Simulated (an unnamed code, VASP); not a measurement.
**Cross-check of Mo (linear Mo chain) between VASP and the unnamed code**

Wanted: the spread between two codes on one cell, functional and k mesh. The structure shown is the end of the unnamed-code relaxation below.

Program: the unnamed code. Level of theory: plane waves, with VASP 6.6.1 beside it; PBE. Results are calculated unless marked as measured.

**1. Set-up**

The cell holds 2 atoms: 2 Mo. Cell: a = 7.500 Å, b = 7.500 Å, c = 4.670 Å, α = 90.0°, β = 90.0°, γ = 90.0°. Vacuum lies along a and b. The structure's axis is c.

**2. The unnamed code: relaxation, PBE**

The unnamed code runs on its default PAW (the set named soft_2) files.

This run makes the geometry at which the two programs are then compared.

input.yaml reads:

```yaml
crystal:
  lattice:
    - [7.5, 0.0, 0.0]
    - [0.0, 7.5, 0.0]
    - [0.0, 0.0, 5.852]
  atoms:
    - { symbol: Mo, position: [0.5, 0.5, 0.0], spin: 3.0 }
    - { symbol: Mo, position: [0.5, 0.5, 0.5], spin: -3.0 }
magnetization:
  spin_polarized: true
kpoints:
  mp_grid: { grid: [1, 1, 14] }
scf:
  occupations: { method: fermi_dirac, width: 0.05 }
hamiltonian:
  xc: pbe
relax:
  cell: { fix: [a, b, alpha, beta, gamma] }
  max_steps: 60
```

On the command line:

```
$ dft run input.yaml --threads 4 --pin off --max-ram 8192MiB --backend cpu --events-out ev --progress --plain --runs-dir out
```

Numbers of over 12 decimals in the logs are rounded to 6 here.

Log:

```text
Engine: dft, aarch64-unknown-linux-gnu
Pseudopotentials: kind: paw
Pseudopotential: Mo, paw, valence charge 14, recommended cutoff 420 eV (normal), Mo.paw
Functional definition: PBE
  parameter kappa = 0.804
  parameter beta = 0.066725
  exchange = pbe_x(kappa = kappa, mu = beta*pi^2/3)
  correlation = pbe_c(beta = beta)
Crystal: 2 atoms, lattice volume = 329.175 Å³
Basis set: ecut = 420 eV, 6427 PW (Γ), exchange–correlation on 108×108×80 points (8 copies of the dense FFT grid, shifted against one another)
Bands: 21, of which v1, the nominal top of the filled ones, is band 14 counted from 1 (13 counted from 0)
Symmetry: 16 space group operations
Space group: P4/mmm (ITA 123), of the structure as read, at distance tolerance 6.9e-5 Å
Magnetic group: BNS 123.348 (UNI 1008), of the structure as read, at distance tolerance 6.9e-5 Å
k-points: 8 of 14
Non-local potential: Mo, projectors of the file, l = 0: 3, l = 1: 2, l = 2: 2, l = 3: 1
PAW form: soft (Blöchl's): semilocal exchange-correlation on the pseudo side does not see the compensation charge
PAW one-centre angular grid: Mo, 590 points (default); XC on 64 Gauss nodes
Initial density: superposition of atomic densities (neutral atoms: chi_scale 0, normalization atom)
Starting moments: Σ|m| = 6 μB on 2 of 2 sites
Starting magnetic order: antiferromagnet; a translation exchanges its spin sublattices: spin-degenerate at every k-point
Initial wavefunctions: pseudopotential atomic-orbital guess
Functional: x = pbe(κ = 0.804, μ = 0.219515), c = pbe(β = 0.066725)
iter 1 solved again at ethr=2.22e-3 eV; its pass at ethr=3.10e-3 eV (dr2=6.20e-1 eV) is discarded
SCF iter   1: F=—  HF=-9901.079805 eV  |F-HF|=—  |Δ(HF+E_count)|=         —  Δρ=1.09e-2 (↑1.09e-2 ↓1.09e-2)  dr2=6.28e-1  dr2_m=2.49e-1  M=0.000 μB ∫|m|=7.247 μB  β_m=0.30  ethr=2.22e-3  ⟨swp⟩=1.0  Hψ=957  notcnv=0
Mixer restart at iter 1: flushing history
preconditioner: auto → Resta (q_TF=auto, 1.809 Å⁻¹)  ε∞=10.3  [insulator: Δε(μ)=0.176 eV  Ē_g=2.322 eV  σ=0.050 eV  W_gap=0.68  n_scr=30 (ndim 8)  ℏωp=7.1 eV  f_vac=0.606  D(μ)=4.93/eV (n_scr^D=26)  ε∞_Penn≈10.3  vacuum switching on, ρ_ref=3.9e-4 e/Å³]
spin=Collinear: Resta preconditioning applied to the charge; magnetization (m = ρ↑ − ρ↓) channel mixes plain (no charge-response kernel on spin).
SCF iter   2: F=—  HF=-9901.232124 eV  |F-HF|=—  |Δ(HF+E_count)|=   1.52e-1  Δρ=8.99e-3 (↑8.99e-3 ↓8.99e-3)  dr2=2.26e-1  dr2_m=2.06e-1  M=0.000 μB ∫|m|=7.603 μB  β_m=0.65  ethr=2.22e-3  ⟨swp⟩=2.0  Hψ=214  notcnv=0
SCF iter   3: F=—  HF=-9902.145813 eV  |F-HF|=—  |Δ(HF+E_count)|=         —  Δρ=7.31e-3 (↑7.31e-3 ↓7.31e-3)  dr2=4.73e-2  dr2_m=1.57e-1  M=0.000 μB ∫|m|=8.967 μB  β_m=0.65  ethr=8.08e-4  ⟨swp⟩=2.1  Hψ=322  notcnv=0  defer=7
Mixer restart at iter 3: flushing history
SCF iter   4: F=—  HF=-9902.126686 eV  |F-HF|=—  |Δ(HF+E_count)|=   1.91e-2  Δρ=2.73e-3 (↑2.73e-3 ↓2.73e-3)  dr2=1.15e-2  dr2_m=2.17e-2  M=0.000 μB ∫|m|=9.044 μB  β_m=0.82  ethr=1.69e-4  ⟨swp⟩=2.6  Hψ=277  notcnv=0  defer=8
SCF iter   5: F=—  HF=-9902.123123 eV  |F-HF|=—  |Δ(HF+E_count)|=   3.56e-3  Δρ=3.04e-4 (↑3.04e-4 ↓3.04e-4)  dr2=2.81e-3  dr2_m=1.88e-4  M=0.000 μB ∫|m|=9.115 μB  β_m=0.91  ethr=4.09e-5  ⟨swp⟩=3.0  Hψ=307  notcnv=0  defer=8
SCF iter   6: F=—  HF=-9902.122713 eV  |F-HF|=—  |Δ(HF+E_count)|=   4.10e-4  Δρ=1.91e-4 (↑1.91e-4 ↓1.91e-4)  dr2=6.69e-4  dr2_m=5.86e-5  M=0.000 μB ∫|m|=9.120 μB  β_m=0.96  ethr=1.00e-5  ⟨swp⟩=2.0  Hψ=220  notcnv=0  defer=8
SCF iter   7: F=—  HF=-9902.122915 eV  |F-HF|=—  |Δ(HF+E_count)|=   2.02e-4  Δρ=5.52e-5 (↑5.52e-5 ↓5.52e-5)  dr2=9.21e-5  dr2_m=3.62e-6  M=0.000 μB ∫|m|=9.120 μB  β_m=0.98  ethr=2.39e-6  ⟨swp⟩=2.2  Hψ=253  notcnv=0  defer=8
SCF iter   8: F=—  HF=-9902.122965 eV  |F-HF|=—  |Δ(HF+E_count)|=   4.99e-5  Δρ=1.26e-5 (↑1.26e-5 ↓1.26e-5)  dr2=2.97e-6  dr2_m=1.26e-7  M=0.000 μB ∫|m|=9.117 μB  β_m=0.99  ethr=3.29e-7  ⟨swp⟩=2.0  Hψ=220  notcnv=0  defer=8
SCF iter   9: F=—  HF=-9902.122990 eV  |F-HF|=—  |Δ(HF+E_count)|=   2.43e-5  Δρ=3.40e-6 (↑3.40e-6 ↓3.40e-6)  dr2=1.79e-7  dr2_m=1.48e-8  M=0.000 μB ∫|m|=9.117 μB  β_m=0.99  ethr=1.06e-8  ⟨swp⟩=3.2  Hψ=256  notcnv=0  defer=8
SCF iter  10: F=-9902.122994 eV  HF=-9902.122994 eV  |F-HF|=4.40e-7  |Δ(HF+E_count)|=   4.06e-6  Δρ=6.53e-7 (↑6.53e-7 ↓6.53e-7)  dr2=9.65e-9  dr2_m=3.42e-10  M=0.000 μB ∫|m|=9.117 μB  ethr=3.57e-10  ⟨swp⟩=2.2  Hψ=539  notcnv=0
SCF 1 converged in 10 iterations: F = -9902.122994 eV  dr2 = 9.65e-9
  greatest PAW one-centre occupation: 0.999 electrons in one spin orbital (limit 2), on the Mo atom at site 1 (counted from 0), in its partial waves of l = 0
[...]
SCF iter   6: F=—  HF=-9903.341790 eV  |F-HF|=—  |Δ(HF+E_count)|=   2.65e-7  Δρ=1.03e-6 (↑1.03e-6 ↓1.03e-6)  dr2=2.28e-8  dr2_m=6.95e-10  M=0.000 μB ∫|m|=5.724 μB  β_m=0.96  ethr=4.70e-10  ⟨swp⟩=2.9  Hψ=306  notcnv=0
SCF iter   7: F=—  HF=-9903.341790 eV  |F-HF|=—  |Δ(HF+E_count)|=   1.34e-8  Δρ=3.74e-7 (↑3.74e-7 ↓3.74e-7)  dr2=2.73e-9  dr2_m=1.35e-10  M=0.000 μB ∫|m|=5.724 μB  β_m=0.98  ethr=8.15e-11  ⟨swp⟩=2.0  Hψ=217  notcnv=0
SCF iter   8: F=—  HF=-9903.341790 eV  |F-HF|=—  |Δ(HF+E_count)|=   4.71e-9  Δρ=1.17e-7 (↑1.17e-7 ↓1.17e-7)  dr2=8.14e-11  dr2_m=1.89e-11  M=0.000 μB ∫|m|=5.724 μB  β_m=0.99  ethr=9.75e-12  ⟨swp⟩=3.0  Hψ=226  notcnv=0
SCF iter   9: F=—  HF=-9903.341790 eV  |F-HF|=—  |Δ(HF+E_count)|=   3.91e-7  Δρ=1.76e-8 (↑1.76e-8 ↓1.76e-8)  dr2=1.68e-12  dr2_m=3.32e-13  M=0.000 μB ∫|m|=5.724 μB  β_m=1.00  ethr=1.00e-12  ⟨swp⟩=3.1  Hψ=236  notcnv=0
SCF iter  10: F=-9903.341790 eV  HF=-9903.341790 eV  |F-HF|=5.22e-9  |Δ(HF+E_count)|=   1.05e-9  Δρ=4.45e-9 (↑4.45e-9 ↓4.45e-9)  dr2=1.82e-13  dr2_m=1.08e-14  M=0.000 μB ∫|m|=5.724 μB  ethr=1.00e-12  ⟨swp⟩=4.9  Hψ=685  notcnv=0
SCF 7 converged in 10 iterations: F = -9903.341790 eV  dr2 = 1.82e-13
relax step   7: F+E_penalty+E_count = -9903.34179002 eV  Δ(F+E_penalty+E_count) = -4.055e-3 eV  max|allowed force component| = 0.000e0 eV/Å  Δτ_max = 0.0000 Å  P = -0.162 GPa  Ω = 262.341 Å³  energy of the carried Pulay correction = +1.997e-3 eV  fix = [a, b, alpha, beta, gamma]  reactions: a -0.290, b -0.290 GPa  (10 SCF iters, accepted)
[...]
relax step   8: F+E_penalty+E_count = -9903.34189407 eV  Δ(F+E_penalty+E_count) = -1.041e-4 eV  max|allowed force component| = 0.000e0 eV/Å  Δτ_max = 0.0000 Å  P = -0.191 GPa  Ω = 262.705 Å³  energy of the carried Pulay correction = +1.985e-3 eV  fix = [a, b, alpha, beta, gamma]  reactions: a -0.290, b -0.290 GPa  (6 SCF iters, dr2 threshold 2.18e-8 eV, accepted)
[...]
relax step   9: F+E_penalty+E_count = -9903.34059905 eV  Δ(F+E_penalty+E_count) = +1.295e-3 eV  max|allowed force component| = 0.000e0 eV/Å  Δτ_max = 0.0000 Å  P = -0.193 GPa  Ω = 262.705 Å³  fix = [a, b, alpha, beta, gamma]  reactions: a -0.291, b -0.291 GPa  stress off target by 2.95e-3 GPa on what of the cell is left free  SCF on the basis re-selected at this cell (its energy is not comparable with the rows above)  (7 SCF iters)
basis re-selected at this cell: Δ(F+E_penalty+E_count) = +1.295e-3 eV, ΔP = -0.002 GPa vs the last step (what re-selecting the basis moved, of the pressure what is left beyond the Pulay correction that the steps carried, after the strain that the cell walked since its last selection, with what the two solves' SCF thresholds leave and, on support functions, any second-order correction that the steps lacked; it is no measure of the basis error at this ecutwfc). The dense FFT grid was sized anew with the basis: this SCF ran on 54×54×32 points, the steps before it on 54×54×40, so part of this shift can come from that change (see relax.cell in the input reference). [rest of the remark cut]
SCF converged after 7 iterations
Magnetization: 0.0000 μB (14.0000 up, 14.0000 down)
Absolute magnetization: 5.7473 μB (∫|ρ↑−ρ↓|, with the PAW one-centre terms)
Spin contamination: 2.2382 ħ² per cell (⟨S²⟩ above its minimum at these occupations)
Per-site moments (μB) at R_I (Å): [(1.746978, 0.963253), (-1.746978, 0.963253)]
Free energy (F): -9903.340599 eV
Harris-Foulkes:  -9903.340599 eV  (|F-HF|=0.00e0)
Internal energy: -9903.328175 eV  (E = F + TS)
E sigma→0 (E₀):  -9903.334387 eV
Entropy (-TS):   -0.012424 eV (-6.212 meV/atom)
Fermi energy:    -1.378192 eV
--- Per-component energies (eV) ---
  E_band       = -711.335902
  E_kinetic    = 882.690312
  E_local      = -6229.299358  (includes V_loc(G=0)·N_el)
  E_nonlocal   = 298.459682
  E_hartree    = 2539.864774
  E_xc         = -360.258122
  E_vxc        = -448.623048  (∫ρ·V_xc dr)
  E_paw        = -6407.168064  (= ΣΔE_a)
  E_vpaw       = -294.293183  (= ΣTr[D̂ρ^β])
  E_aug_tail   = 0.000090  (compensation charges beyond the density's cutoff)
  E_ewald      = -627.617490
  E_smearing   = -0.012424  (= −TS)
  E_closure    = -0.000000  (closes the sum)
  Σ components = -9903.340599   (vs F -9903.340599, Δ=0.00e0)
--- Forces (eV/Å), atoms counted from 1 ---
  atom   1  Mo     0.00000000    -0.00000000     0.00000000
  atom   2  Mo     0.00000000    -0.00000000     0.00000000
  max |Σ_I F_I| component: 7.57e-29 eV/Å
--- Stress (GPa, compression-positive) ---
       -0.290923       0.000000       0.000000
        0.000000      -0.290923       0.000000
        0.000000       0.000000       0.002950
  P = ⅓ Tr σ = -0.1930 GPa (-1.930 kbar)
--- Relaxed structure (8 steps of the walk, 7 accepted, 1 SCFs on fresh bases) ---
  F+E_penalty+E_count = -9903.34059905 eV   max|allowed force component| = 0.000e0 eV/Å   (the final SCF, on the basis selected at the relaxed cell)
  cell:  # Å, volume = 262.7053 Å³
    - [7.5, 0.0, 0.0]
    - [0.0, 7.5, 0.0]
    - [0.0, 0.0, 4.670317]
  atoms:
    - { symbol: Mo, position: [0.5, 0.5, 0.0] }
    - { symbol: Mo, position: [0.5, 0.5, 0.5] }
```

It took 9.1 s on 4 threads of Arm Neoverse V2, shared host.

**3. VASP: single point, PBE**

The same cell, functional, mesh and smearing now go to VASP, with its own data sets.

Lines of VASP's logs that name or quote its potential files are left out.

INCAR reads:

```
SYSTEM = Mo
PREC = Accurate
ENCUT = 500
EDIFF = 1E-06
NELM = 200
ISMEAR = -1
SIGMA = 0.05
LREAL = .FALSE.
ALGO = Normal
GGA = PE
NBANDS = 21
ISPIN = 2
MAGMOM = 1.75 -1.75
LASPH = .TRUE.
LMAXMIX = 4
LORBIT = 11
LWAVE = .FALSE.
LCHARG = .FALSE.
ISIF = 2
GGA_COMPAT = .FALSE.
```

POSCAR reads:

```
Mo
1.0
    7.5000000000      0.0000000000      0.0000000000
    0.0000000000      7.5000000000      0.0000000000
    0.0000000000      0.0000000000      4.6703168113
Mo
2
Direct
    0.5000000000      0.5000000000      0.0000000000
    0.5000000000      0.5000000000      0.5000000000
```

KPOINTS reads:

```
Automatic mesh
0
Gamma
1 1 14
0 0 0
```

Potentials, in the order of the species: Mo_sv (PBE family, release 64).

On the command line:

```
$ mpirun -np 1 vasp_std
```

Log:

```text
[banner, memory and clock lines left out]
running    1 mpi-ranks, on    1 nodes
 distrk:  each k-point on    1 cores,    1 groups
 distr:  one band on    1 cores,    1 groups

 POSCAR found type information on POSCAR Mo
 POSCAR found :  1 types and       2 ions
 LDA part: xc-table for (Slater+PW92), standard interpolation
 POSCAR, INCAR and KPOINTS ok, starting setup
 FFT: planning ... GRIDC
 FFT: planning ... GRID_SOFT
 FFT: planning ... GRID
 WAVECAR not read
 entering main loop
       N       E                     dE             d eps       ncg     rms          rms(c)
DAV:   1     0.162928653038E+03    0.16293E+03   -0.15652E+04   976   0.984E+02
DAV:   2    -0.361817239521E+01   -0.16655E+03   -0.16007E+03   890   0.248E+02
DAV:   3    -0.125646014079E+02   -0.89464E+01   -0.82890E+01   826   0.441E+01
DAV:   4    -0.128412860078E+02   -0.27668E+00   -0.26666E+00   841   0.613E+00
DAV:   5    -0.128507001655E+02   -0.94142E-02   -0.93858E-02   853   0.962E-01    0.117E+01
DAV:   6    -0.129607865023E+02   -0.11009E+00   -0.16977E+00   762   0.843E+00    0.663E+00
DAV:   7    -0.130906399419E+02   -0.12985E+00   -0.41146E-01   864   0.354E+00    0.386E+00
DAV:   8    -0.131726626008E+02   -0.82023E-01   -0.33461E-01   875   0.211E+00    0.139E+00
DAV:   9    -0.131894855418E+02   -0.16823E-01   -0.88460E-02   822   0.136E+00    0.311E-01
DAV:  10    -0.131894938501E+02   -0.83083E-05   -0.29169E-03   782   0.340E-01    0.135E-01
DAV:  11    -0.131898581747E+02   -0.36432E-03   -0.12780E-03   818   0.189E-01    0.512E-02
DAV:  12    -0.131901225717E+02   -0.26440E-03   -0.16221E-04   747   0.746E-02    0.328E-02
DAV:  13    -0.131903130669E+02   -0.19050E-03   -0.10089E-04   718   0.444E-02    0.189E-02
DAV:  14    -0.131904300142E+02   -0.11695E-03   -0.11461E-04   750   0.447E-02    0.130E-02
DAV:  15    -0.131904561094E+02   -0.26095E-04   -0.23865E-05   574   0.226E-02    0.561E-03
DAV:  16    -0.131904719673E+02   -0.15858E-04   -0.14286E-05   594   0.144E-02    0.320E-03
DAV:  17    -0.131904728083E+02   -0.84095E-06   -0.42368E-06   584   0.877E-03
   1 F= -.13190473E+02 E0= -.13184313E+02  d E =-.123203E-01  mag=     0.0000
```

Hardware: 1 MPI rank of Intel Xeon Platinum 8259CL at 2.50GHz (Skylake/Cascade Lake), shared host.

Parts of OUTCAR (step 3):

```text
ion  position               nearest neighbor table
   1  0.500  0.500  0.000-   2 2.34   2 2.34
   2  0.500  0.500  0.500-   1 2.34   1 2.34

  LATTYP: Found a simple tetragonal cell.
 ALAT       =     7.5000000000
 C/A-ratio  =     0.6227089082

 Subroutine GETGRP returns: Found 16 space group operations
 (whereof 16 operations were pure point group operations)

The static configuration has the point symmetry D_4h.

 Found      8 irreducible k-points:

   k-points           NKPTS =      8   k-points in BZ     NKDIM =      8   number of bands    NBANDS=     21

   dimension x,y,z NGX =    56 NGY =   56 NGZ =   36
   dimension x,y,z NGXF=   112 NGYF=  112 NGZF=   72

   ENCUT  =  500.0 eV  36.75 Ry    6.06 a.u.  13.67 13.67  8.52*2*pi/ulx,y,z

   NELECT =      28.0000    total number of electrons

 k-points in reciprocal lattice and weights: Automatic mesh
   0.00000000  0.00000000  0.00000000       0.071
   0.00000000  0.00000000  0.07142857       0.143
   0.00000000  0.00000000  0.14285714       0.143
   0.00000000  0.00000000  0.21428571       0.143
   0.00000000  0.00000000  0.28571429       0.143
   0.00000000  0.00000000  0.35714286       0.143
   0.00000000  0.00000000  0.42857143       0.143
   0.00000000  0.00000000  0.50000000       0.071

 average (electrostatic) potential at core
       1 -83.3617       2 -83.3617

 E-fermi :  -2.3953

 spin component 1
 k-point     1 :       0.0000    0.0000    0.0000
  band No.  band energies     occupation
    ...
     10      -5.2392      1.00000
     11      -5.2392      1.00000
     12      -3.7377      1.00000
     13      -3.2841      1.00000
     14      -3.2674      1.00000
     15      -0.3458      0.00000
     16      -0.3190      0.00000
     17      -0.0330      0.00000
     18      -0.0330      0.00000
     19       0.6255      0.00000
    ...

 k-point     2 :       0.0000    0.0000    0.0714
  band No.  band energies     occupation
    ...
     10      -5.1907      1.00000
     11      -5.1907      1.00000
     12      -3.7100      1.00000
     13      -3.2722      1.00000
     14      -3.2559      1.00000
     15      -0.3684      0.00000
     16      -0.3416      0.00000
     17      -0.0919      0.00000
     18      -0.0919      0.00000
     19       0.5213      0.00000
    ...

 k-point     3 :       0.0000    0.0000    0.1429
  band No.  band energies     occupation
    ...
     10      -5.0465      1.00000
     11      -5.0465      1.00000
     12      -3.6277      1.00000
     13      -3.2380      1.00000
     14      -3.2228      1.00000
     15      -0.4326      0.00000
     16      -0.4055      0.00000
     17      -0.2841      0.00000
     18      -0.2841      0.00000
     19       0.2398      0.00000
    ...

 k-point     4 :       0.0000    0.0000    0.2143
  band No.  band energies     occupation
    ...
     10      -4.8111      1.00000
     11      -4.8111      1.00000
     12      -3.4929      1.00000
     13      -3.1860      1.00000
     14      -3.1726      1.00000
     15      -0.6273      0.00000
     16      -0.6273      0.00000
     17      -0.5274      0.00000
     18      -0.4996      0.00000
     19      -0.1476      0.00000
    ...

 k-point     5 :       0.0000    0.0000    0.2857
  band No.  band energies     occupation
    ...
     10      -4.4933      1.00000
     11      -4.4933      1.00000
     12      -3.3086      1.00000
     13      -3.1243      1.00000
     14      -3.1131      1.00000
     15      -1.0970      0.00000
     16      -1.0970      0.00000
     17      -0.6360      0.00000
     18      -0.6071      0.00000
     19      -0.5689      0.00000
    ...

 k-point     6 :       0.0000    0.0000    0.3571
  band No.  band energies     occupation
    ...
     10      -4.1108      1.00000
     11      -3.8714      1.00000
     12      -3.0656      1.00000
     13      -3.0644      1.00000
     14      -3.0554      1.00000
     15      -1.6298      0.00000
     16      -1.6298      0.00000
     17      -0.9639      0.00000
     18      -0.7377      0.00000
     19      -0.7073      0.00000
    ...

  Total       -0.4898657     -0.4898657      0.3200602      0.0000000      0.0000000      0.0000000
  in kB       -2.9875743     -2.9875743      1.9519711      0.0000000      0.0000000      0.0000000
  external PRESSURE =      -1.3410591 kB  Pullay stress =       0.0000000 kB

  energy-cutoff  :      500.00
  volume of cell :      262.71
      direct lattice vectors                 reciprocal lattice vectors
     7.500000000  0.000000000  0.000000000     0.133333333  0.000000000  0.000000000
     0.000000000  7.500000000  0.000000000     0.000000000  0.133333333  0.000000000
     0.000000000  0.000000000  4.670316811     0.000000000  0.000000000  0.214118237

 POSITION                                       TOTAL-FORCE (eV/Angst)
 -----------------------------------------------------------------------------------
      3.75000      3.75000      0.00000         0.000000      0.000000      0.000000
      3.75000      3.75000      2.33516         0.000000      0.000000      0.000000
 -----------------------------------------------------------------------------------
    total drift:                                0.000000      0.000000      0.000000

  FREE ENERGIE OF THE ION-ELECTRON SYSTEM (eV)
  ---------------------------------------------------
  free  energy   TOTEN  =       -13.1904728083 eV

  energy  without entropy=      -13.1781525398  energy(sigma->0) =      -13.18431267

 total charge
# of ion       s       p       d       tot
------------------------------------------
    1        2.362   6.003   4.216  12.581
    2        2.362   6.003   4.216  12.581
--------------------------------------------------
tot          4.724  12.006   8.432  25.162

 magnetization (x)
# of ion       s       p       d       tot
------------------------------------------
    1        0.114  -0.008   2.286   2.392
    2       -0.114   0.008  -2.286  -2.392
--------------------------------------------------
tot         -0.000   0.000  -0.000  -0.000

[... 1 further part left out ...]
```

**4. Comparison**

Known differences besides the potentials themselves: VASP starts from the moments at which the unnamed code ended; the cutoff is 420 eV in the unnamed code and 500 eV in VASP; the unnamed code's pressure holds a Pulay correction, VASP's none; site moments are counted in spheres of each program's own size. Total energies have different zeros and are not compared.

Both answers:

| quantity | unnamed code | VASP | difference |
| --- | --- | --- | --- |
| pressure (GPa) | -0.19 | -0.13 | -0.06 |
| moment on Mo1 (μB) | 1.75 | 2.39 | -0.64 |
| moment on Mo2 (μB) | -1.75 | -2.39 | +0.64 |

**5. Results**

| Property | Result |
| --- | --- |
| difference in moment on Mo1 (single point, PBE) | -0.64 μB |

In words: The difference in moment on Mo1 is -0.64 μB (single point, PBE). Such differences can come from data sets, numerical settings and the points named under the comparisons, not from the functional's error against experiment.

[Lines on the potential files, build, host, timing and source positions are cut from VASP's logs without a mark.]

[Logs are printed without paths, hosts, clocks, repeated set-up lines and the standing remarks that a program may print on its own settings, such as how far it seeks lower states.]

[Hosts, paths, dates, database ids (printed as entryN), source tags and the programs' standing remarks are cut or masked in the printed files.]

[VASP runs that did not converge can be left out without a line of their own.]
